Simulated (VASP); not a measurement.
# A VASP study of La2O3 (PBE + D3(BJ)): structure first, properties next, part 2 of 5

What structure and properties does PBE + D3(BJ) give La2O3, and how near are they to the measured ones? The start is a computed cell from the Materials Project.

VASP 6.6.1; PBE with D3(BJ); plane waves and PAW (La, O).

So far, gap on the k-mesh (eV): step 2 (full relaxation (PBE + D3(BJ))) 3.90. The relaxed cell has a = 3.919, c = 6.099 Å (conventional setting).

### 3. Density, ELF and potential (PBE + D3(BJ))

A single point on the relaxed cell gives a clean self-consistent state, with density, ELF and potential written out.

Contents of INCAR:

```
SYSTEM = La2O3
PREC = Accurate
ENCUT = 520
EDIFF = 1E-06
NELM = 100
ISMEAR = 0
SIGMA = 0.05
LREAL = .FALSE.
ALGO = Normal
GGA = PE
IVDW = 12
NBANDS = 26
LASPH = .TRUE.
LORBIT = 11
LWAVE = .FALSE.
LCHARG = .TRUE.
ISIF = 2
LELF = .TRUE.
LVHAR = .TRUE.
```

Contents of POSCAR:

```
La2O3
1.0
    3.9189284671      0.0000000000      0.0000000000
   -1.9594642336      3.3938916082      0.0000000000
    0.0000000000      0.0000000000      6.0994559889
La O
2 3
Direct
    0.6666666700      0.3333333300      0.7541538505
    0.3333333300      0.6666666700      0.2458461495
    0.6666666700      0.3333333300      0.3540896944
    0.3333333300      0.6666666700      0.6459103056
    0.0000000000      0.0000000000      0.0000000000
```

Contents of KPOINTS:

```
Automatic mesh
0
Gamma
8 8 5
0 0 0
```

PAW data sets: La and O (PBE family, release 64).

Started as:

```console
> mpirun -np 4 vasp_std
```

The log of the run:

```text
[banner, memory and clock lines left out]
running    4 mpi-ranks, on    1 nodes
 distrk:  each k-point on    4 cores,    1 groups
 distr:  one band on    1 cores,    4 groups

 POSCAR found type information on POSCAR LaO
 POSCAR found :  2 types and       5 ions
 LDA part: xc-table for (Slater+PW92), standard interpolation
|                                                                             |
|           W    W    AA    RRRRR   N    N  II  N    N   GGGG   !!!           |
|           W    W   A  A   R    R  NN   N  II  NN   N  G    G  !!!           |
|           W    W  A    A  R    R  N N  N  II  N N  N  G       !!!           |
|           W WW W  AAAAAA  RRRRR   N  N N  II  N  N N  G  GGG   !            |
|           WW  WW  A    A  R   R   N   NN  II  N   NN  G    G                |
|           W    W  A    A  R    R  N    N  II  N    N   GGGG   !!!           |
|                                                                             |
|     The number of bands has been changed from the values supplied in        |
|     The orbitals not found in the WAVECAR file will be initialized with     |
|     random numbers, which is usually adequate. For correlated               |
|     calculations, however, you should redo the groundstate calculation.     |
|     I found NBANDS = 26. Now, NBANDS = 28.                                  |
|                                                                             |

 POSCAR, INCAR and KPOINTS ok, starting setup
 FFT: planning ... GRIDC
 FFT: planning ... GRID_SOFT
 FFT: planning ... GRID
 WAVECAR not read
 entering main loop
       N       E                     dE             d eps       ncg     rms          rms(c)
DAV:   1     0.471872093484E+03    0.47187E+03   -0.15565E+04  2352   0.221E+03
DAV:   2     0.849004503775E+02   -0.38697E+03   -0.36713E+03  2960   0.354E+02
DAV:   3    -0.325660802767E+02   -0.11747E+03   -0.11295E+03  3624   0.198E+02
DAV:   4    -0.465015217324E+02   -0.13935E+02   -0.13897E+02  3796   0.728E+01
DAV:   5    -0.474663565713E+02   -0.96483E+00   -0.96402E+00  3920   0.206E+01    0.149E+01
DAV:   6    -0.418202373037E+02    0.56461E+01   -0.49111E+01  3616   0.380E+01    0.755E+00
DAV:   7    -0.418082359693E+02    0.12001E-01   -0.52345E+00  4336   0.205E+01    0.353E+00
DAV:   8    -0.418107996331E+02   -0.25637E-02   -0.61070E-01  3992   0.605E+00    0.124E+00
DAV:   9    -0.418043642249E+02    0.64354E-02   -0.10409E-01  3976   0.230E+00    0.343E-01
DAV:  10    -0.418068869047E+02   -0.25227E-02   -0.27162E-02  4008   0.107E+00    0.164E-01
DAV:  11    -0.418080451336E+02   -0.11582E-02   -0.74214E-03  4072   0.600E-01    0.120E-01
DAV:  12    -0.418081347458E+02   -0.89612E-04   -0.22313E-03  3640   0.288E-01    0.495E-02
DAV:  13    -0.418081840952E+02   -0.49349E-04   -0.94283E-04  4000   0.195E-01    0.236E-02
DAV:  14    -0.418081861828E+02   -0.20876E-05   -0.13656E-04  3792   0.873E-02    0.887E-03
DAV:  15    -0.418081858782E+02    0.30464E-06   -0.23191E-05  3600   0.361E-02    0.214E-03
DAV:  16    -0.418081861436E+02   -0.26540E-06   -0.49028E-06  3176   0.155E-02
   1 F= -.43112232E+02 E0= -.43112232E+02  d E =-.587464E-21
```

Elapsed: 32 s, on 4 MPI ranks of AMD EPYC 7R43, shared host; peak memory 0.59 GiB; 2.1 min of CPU time.

OUTCAR, selected parts (step 3):

```text
  LATTYP: Found a hexagonal cell.
 ALAT       =     3.9189284671
 C/A-ratio  =     1.5564091154

The static configuration has the point symmetry D_3d.

 Found     40 irreducible k-points:

   k-points           NKPTS =     40   k-points in BZ     NKDIM =     40   number of bands    NBANDS=     28

   ENCUT  =  520.0 eV  38.22 Ry    6.18 a.u.   7.29  7.29 11.34*2*pi/ulx,y,z

   NELECT =      40.0000    total number of electrons

 E-fermi :   6.3535

 k-point     1 :       0.0000    0.0000    0.0000
  band No.  band energies     occupation
    ...
     16       3.9630      2.00000
     17       4.3832      2.00000
     18       5.6663      2.00000
     19       5.6663      2.00000
     20       5.9366      2.00000
     21      10.4040      0.00000
     22      10.6731      0.00000
     23      10.6731      0.00000
     24      11.2760      0.00000
     25      11.4727      0.00000
    ...

 k-point     2 :       0.1250   -0.0000    0.0000
  band No.  band energies     occupation
    ...
     16       4.0252      2.00000
     17       4.7825      2.00000
     18       5.4471      2.00000
     19       5.6555      2.00000
     20       5.8788      2.00000
     21      10.5058      0.00000
     22      10.6887      0.00000
     23      10.7859      0.00000
     24      11.3058      0.00000
     25      11.4191      0.00000
    ...

 Edisp (eV)   -1.30405

  Total       0.00781     0.00781    -0.01395    -0.00000    -0.00000     0.00000
  in kB       0.15423     0.15423    -0.27547    -0.00000    -0.00000     0.00000
  external pressure =        0.01 kB  Pullay stress =        0.00 kB

  energy-cutoff  :      520.00
  volume of cell :       81.13
      direct lattice vectors                 reciprocal lattice vectors
     3.918928467  0.000000000  0.000000000     0.255171792  0.147323503  0.000000000
    -1.959464234  3.393891608  0.000000000     0.000000000  0.294647006  0.000000000
     0.000000000  0.000000000  6.099455989     0.000000000  0.000000000  0.163949048

 POSITION                                       TOTAL-FORCE (eV/Angst)
 -----------------------------------------------------------------------------------
      1.95946      1.13130      4.59993         0.000000     -0.000000      0.007279
     -0.00000      2.26259      1.49953        -0.000000      0.000000     -0.007279
      1.95946      1.13130      2.15975         0.000000     -0.000000     -0.007487
     -0.00000      2.26259      3.93970        -0.000000      0.000000      0.007487
      0.00000      0.00000      0.00000         0.000000      0.000000      0.000000
 -----------------------------------------------------------------------------------
    total drift:                                0.000000      0.000000      0.000000

  FREE ENERGIE OF THE ION-ELECTRON SYSTEM (eV)
  ---------------------------------------------------
  free  energy   TOTEN  =       -43.1122322570 eV

  energy  without entropy=      -43.1122322570  energy(sigma->0) =      -43.11223226

 total charge
# of ion       s       p       d       f       tot
--------------------------------------------------
    1        2.020   5.698   0.652   0.247   8.617
    2        2.020   5.698   0.652   0.247   8.617
    3        1.571   3.468   0.000   0.000   5.038
    4        1.571   3.468   0.000   0.000   5.038
    5        1.557   3.384   0.000   0.000   4.941
--------------------------------------------------
tot          8.737  21.717   1.303   0.495  32.252

[... 2 parts as in an earlier step ...]

[... 7 further parts left out ...]
```

This step gave:

* electronic steps: 16
* bands: 28
* Fermi energy: 6.354 eV
* pressure: 0.001100 GPa
* least direct gap on the k-mesh: 4.070 eV

Valence electrons inside each PAW sphere by angular momentum. Sphere charges, by row:

| atom | s (e) | p (e) | d (e) | f (e) | tot (e) |
| --- | --- | --- | --- | --- | --- |
| La1 | 2.02 | 5.698 | 0.652 | 0.247 | 8.617 |
| La2 | 2.02 | 5.698 | 0.652 | 0.247 | 8.617 |
| O3 | 1.571 | 3.468 | 0 | 0 | 5.038 |
| O4 | 1.571 | 3.468 | 0 | 0 | 5.038 |
| O5 | 1.557 | 3.384 | 0 | 0 | 4.941 |

Valence density in the ac plane at fractional y = 0.333, with atoms of La and O within 0.2 Å of it. It is the smooth field of the valence electrons, not physical close to the nuclei.

Ten steps, logarithmic in the rise over the least value, from '0' (0.0 e/Å³) to '9' (7.2 e/Å³), each cell a mean:
```
12221112233211
11111124555432
11111246666653
21111356666664
21112456524664
22122456645664
22222356666654
22222235666542
11111123444321
01110012333211
00000123455421
10000135787642
11111246899753
22222247999853
23333346888743
33443234566532
23333222343322
22332111111111
12222100000000
12221100000000
12221100000001
```
Columns run along a (3.9 Å), rows up along c (6.1 Å). Atoms in or near the plane, at fractional coordinates: La at (0.67, 0.75), O at (0.67, 0.35).

Electrostatic potential energy in the ac plane at fractional y = 0.333, with atoms of La and O within 0.2 Å of it. With pseudopotentials it is smooth inside the atoms' cores, unlike the true potential.

Values in eV, 21 rows by 14 columns, each cell a mean:
```
  3   4   4   4   4   2   0  -3  -5  -7  -6  -4  -1   1
  2   4   4   4   3   0  -3 -10 -16 -21 -19 -12  -6  -1
  1   3   4   4   2  -3 -11 -30 -50 -62 -57 -38 -16  -6
 -1   2   4   3   0  -6 -20 -55 -80 -88 -86 -66 -31 -11
 -2   2   3   3   0  -9 -28 -72 -91 -91 -91 -82 -42 -15
 -2   2   3   3   0  -8 -26 -68 -89 -91 -91 -79 -40 -14
  0   3   4   3   1  -5 -16 -46 -71 -84 -78 -56 -25  -9
  1   3   4   4   2  -2  -8 -21 -36 -45 -41 -26 -11  -4
  3   4   4   4   3   1  -1  -6 -10 -13 -12  -8  -3   0
  4   4   4   4   4   3   2   0  -1  -2  -2   0   1   3
  4   3   3   3   4   4   4   2   0  -2  -1   2   3   4
  3   2   1   2   2   3   3  -1 -16 -29 -23  -5   3   4
  1  -1  -1  -1   0   2   2 -12 -41 -49 -47 -23   1   3
 -1  -4  -5  -5  -2   0   1 -16 -46 -48 -49 -28  -1   1
 -3  -6  -8  -8  -5  -1   1  -6 -30 -44 -38 -14   1   0
 -4  -8 -10  -9  -6  -2   1   2  -2  -8  -5   1   2   0
 -3  -6  -8  -7  -5  -1   1   3   4   3   3   3   2   0
 -1  -3  -4  -4  -2   0   2   3   4   4   4   4   3   1
  1   0   0   0   1   2   2   3   3   4   4   3   3   2
  3   3   2   2   3   3   3   2   2   2   2   2   3   3
  3   4   4   4   4   3   2   1   0   0   0   1   2   3
```
Columns run along a (3.9 Å; values clipped at the 3rd and 97th percentile), rows up along c (6.1 Å). Atoms in or near the plane, at fractional coordinates: La at (0.67, 0.75), O at (0.67, 0.35).

ELF in the ac plane at fractional y = 0.333, with atoms of La and O within 0.2 Å of it. It is the smooth field of the valence electrons, not physical close to the nuclei.

Ten even steps from '_' (0.03) to '@' (0.86), each cell a mean:
```
::--====::____::==++++--..__
..::--::..__::##%%@@@@##==..
__________::**@@@@@@@@@@%%--
..________--%%@@@@##%%@@@@**
..________==@@@@##--++@@@@##
....::::..==%%@@%%++**@@@@**
..::==--..::##@@@@@@@@@@%%==
..--++==::..==%%@@@@@@%%++::
..--++==..__..--==++++--..__
__..::::..____..::::::..____
____________::++**####**--..
__________::++%%@@@@@@@@##--
____....__::**@@%%**##@@%%==
..::==--..::**@@%%++**@@%%--
..==**++--..==%%@@%%%%@@**::
::++##**--..::##%%@@@@%%==..
::==++++--....==**####++..__
..::::::..____..::----..____
__......____________________
..::::::....________________
::--==----..______________..
```
Columns run along a (3.9 Å), rows up along c (6.1 Å). Atoms in or near the plane, at fractional coordinates: La at (0.67, 0.75), O at (0.67, 0.35).

In this run the pressure is 0.00 GPa, small enough to go on.

(Part 2 of 5 ends here.)

[Lines on the potential files, build, host, timing and source positions are cut from VASP's logs without a mark.]

[Logs are printed without paths, hosts, clocks, repeated set-up lines and the standing remarks that a program may print on its own settings, such as how far it seeks lower states.]

[Hosts, paths, dates, database ids (printed as entryN), source tags and the programs' standing remarks are cut or masked in the printed files.]

[A measured line is paired with the nearest computed mode of its activity, which favours agreement.]

[In band tables of VASP the shares of atoms and orbitals are scaled to a sum of 1 inside the atoms' spheres.]
